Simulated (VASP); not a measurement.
Calculation: PBE GGA, VASP's PBE PAW potentials (set 64) (plane waves; VASP 6.6.1).

The input files of a VASP run:

**INCAR**
```
SYSTEM = Sr(GaH)2
PREC = Accurate; ENCUT = 650; LREAL = .FALSE.
LASPH = .TRUE.
EDIFF = 1E-6; NELM = 100; ALGO = Normal
LMAXMIX = 4
ISMEAR = 1; SIGMA = 0.1
GGA = PE
ISIF = 2
LWAVE = .FALSE.; LCHARG = .FALSE.
```

**KPOINTS**
```
kpoints
0
Gamma
7 7 6
```

File POSCAR:
```
Sr(GaH)2
1
    4.3773600000     0.0000000000     0.0000000000
   -2.1886800000     3.7909050000     0.0000000000
    0.0000000000     0.0000000000     4.7211000000
Sr Ga H
1 2 2
Direct
  0.0000000000   0.0000000000   0.0000000000
  0.3333330000   0.6666670000   0.4632100000
  0.6666670000   0.3333330000   0.5367900000
  0.3333330000   0.6666670000   0.1078300000
  0.6666670000   0.3333330000   0.8921700000
```

POTCAR, in this order: Sr_sv Ga_d H (PBE.64 set). Program: vasp_std.

Output of the run:

### OSZICAR
```
       N       E                     dE             d eps       ncg     rms          rms(c)
DAV:   1     0.309159940570E+03    0.30916E+03   -0.22056E+04  1840   0.290E+03
DAV:   2     0.164978405600E+02   -0.29266E+03   -0.28811E+03  1947   0.555E+02
DAV:   3    -0.155326317864E+02   -0.32030E+02   -0.31722E+02  2197   0.151E+02
DAV:   4    -0.168374831747E+02   -0.13049E+01   -0.13031E+01  3219   0.273E+01
DAV:   5    -0.168640803535E+02   -0.26597E-01   -0.26593E-01  2391   0.303E+00    0.146E+01
DAV:   6    -0.163850446819E+02    0.47904E+00   -0.59996E-01  2745   0.848E+00    0.865E+00
DAV:   7    -0.162580278447E+02    0.12702E+00   -0.95773E-01  2371   0.584E+00    0.143E+00
DAV:   8    -0.162581617143E+02   -0.13387E-03   -0.12000E-01  2641   0.255E+00    0.847E-01
DAV:   9    -0.162574059962E+02    0.75572E-03   -0.19107E-02  2713   0.625E-01    0.166E-01
DAV:  10    -0.162574665701E+02   -0.60574E-04   -0.14959E-03  2363   0.207E-01    0.882E-02
DAV:  11    -0.162574919559E+02   -0.25386E-04   -0.97552E-05  3110   0.575E-02    0.128E-02
DAV:  12    -0.162574926584E+02   -0.70249E-06   -0.34142E-06  2118   0.103E-02
   1 F= -.16257493E+02 E0= -.16257434E+02  d E =-.174599E-03
```

OUTCAR:
```
------------------------ aborting loop because EDIFF is reached ----------------------------------------
  FORCE on cell =-STRESS in cart. coord.  units (eV):
  Direction    XX          YY          ZZ          XY          YZ          ZX
  --------------------------------------------------------------------------------------
  Total        0.6687100      0.6687100      0.6510829      0.0000000      0.0000000      0.0000000
  in kB       13.6757144     13.6757147     13.3152244      0.0000000      0.0000000      0.0000000
  external PRESSURE =      13.5555512 kB  Pullay stress =       0.0000000 kB
  volume of cell :       78.34
      direct lattice vectors                 reciprocal lattice vectors
     4.377360000  0.000000000  0.000000000     0.228448197  0.131894627  0.000000000
    -2.188680000  3.790905000  0.000000000     0.000000000  0.263789253  0.000000000
     0.000000000  0.000000000  4.721100000     0.000000000  0.000000000  0.211815043
  FREE ENERGIE OF THE ION-ELECTRON SYSTEM (eV)
  ---------------------------------------------------
  free  energy   TOTEN  =       -16.2574926584 eV

  energy  without entropy=      -16.2573180590  energy(sigma->0) =      -16.25743446
```
(Selected blocks of OUTCAR.)

The structure comes from a computed database's Ga2SrH2 entry (P-3m1); how it stands against other phases isn't given here. The cell was not relaxed at this level. The run is one of a series of settings (ENCUT = 650 against the base run), some of them coarse on purpose.
